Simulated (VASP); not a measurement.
OSZICAR of a VASP run on CdSe (wurtzite):

**OSZICAR**
```
       N       E                     dE             d eps       ncg     rms          rms(c)
DAV:   1     0.246252547893E+03    0.24625E+03   -0.17270E+04   924   0.146E+03
DAV:   2     0.285870728681E+00   -0.24597E+03   -0.24096E+03  1032   0.351E+02
DAV:   3    -0.126068094086E+02   -0.12893E+02   -0.12859E+02  1104   0.821E+01
DAV:   4    -0.127140772936E+02   -0.10727E+00   -0.10724E+00   996   0.728E+00
DAV:   5    -0.127149084359E+02   -0.83114E-03   -0.83107E-03  1146   0.590E-01    0.121E+01
DAV:   6    -0.119974823397E+02    0.71743E+00   -0.16896E+00  1206   0.159E+01    0.894E+00
DAV:   7    -0.119600019917E+02    0.37480E-01   -0.78940E-01  1020   0.543E+00    0.263E+00
DAV:   8    -0.119488044026E+02    0.11198E-01   -0.12170E-01   966   0.421E+00    0.530E-01
DAV:   9    -0.119484168444E+02    0.38756E-03   -0.13250E-02  1080   0.150E+00    0.203E-01
DAV:  10    -0.119484038702E+02    0.12974E-04   -0.11200E-03  1042   0.412E-01    0.638E-02
DAV:  11    -0.119484394529E+02   -0.35583E-04   -0.13279E-04  1050   0.825E-02    0.195E-02
DAV:  12    -0.119484439811E+02   -0.45282E-05   -0.16017E-05  1062   0.445E-02    0.148E-02
DAV:  13    -0.119484446054E+02   -0.62434E-06   -0.70032E-06   966   0.307E-02
   1 F= -.57930453E+01 E0= -.57930453E+01  d E =-.579305E+01
```

### Question
Which electronic solver shows in the log?

### Answer
It is blocked Davidson (ALGO = Normal, or the opening steps of other solvers). The INCAR had ALGO = Normal.

### Question
Can the final energy be trusted as converged?

### Answer
The run converged. It stopped with EDIFF = 1E-6, NELM = 100, NSW = 40 and EDIFFG = -0.02 after 1 ionic step (PBEsol GGA, plane waves, VASP's PBE PAW potentials (set 64)).

The compound is CdSe in the wurtzite structure. It had already been relaxed under an external pressure of 10 GPa, and this run keeps that pressure (PSTRESS = 100, in kbar). F in the last line is therefore the enthalpy E + PV, which is why it differs from the energy of the last electronic step, -11.948 eV.
